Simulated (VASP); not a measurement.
The cell holds one Rb (bcc) (100) slab, with vacuum along c, ions free to move until forces fall under 0.03 eV/Å, no reconstruction beyond this cell, dipole correction on.

Consider the following.

```
Rb
1.0
    5.67239     0.00000     0.00000
    0.00000     5.67239     0.00000
    0.00000     0.00000    26.40421
Rb
4
Cartesian
  2.83619   0.00000   8.94780
  0.00000   2.83619  11.78401
  2.83619   0.00000  14.62019
  0.00000   2.83619  17.45640
```

Level of theory: PBE GGA, VASP's PBE PAW potentials (set 64) (plane waves; VASP). Run with 400 eV cut-off, 5×5×1 Γ-centred mesh, first-order Methfessel-Paxton smearing of 0.10 eV, potentials Rb_sv.

Slab and bulk use different k-meshes, so the surface energy is good to a few per cent at best.

Q: Predict its surface energy, work function, band gap (on the k-mesh).

A: 
```yaml
surface_energy: 0.09 J/m²
work_function: 2.20 eV
band gap (on the k-mesh): none (metal, semimetal or under 0.01 eV)
```

The cell is a thin slab with vacuum, built from Rb (bcc): (100) face.
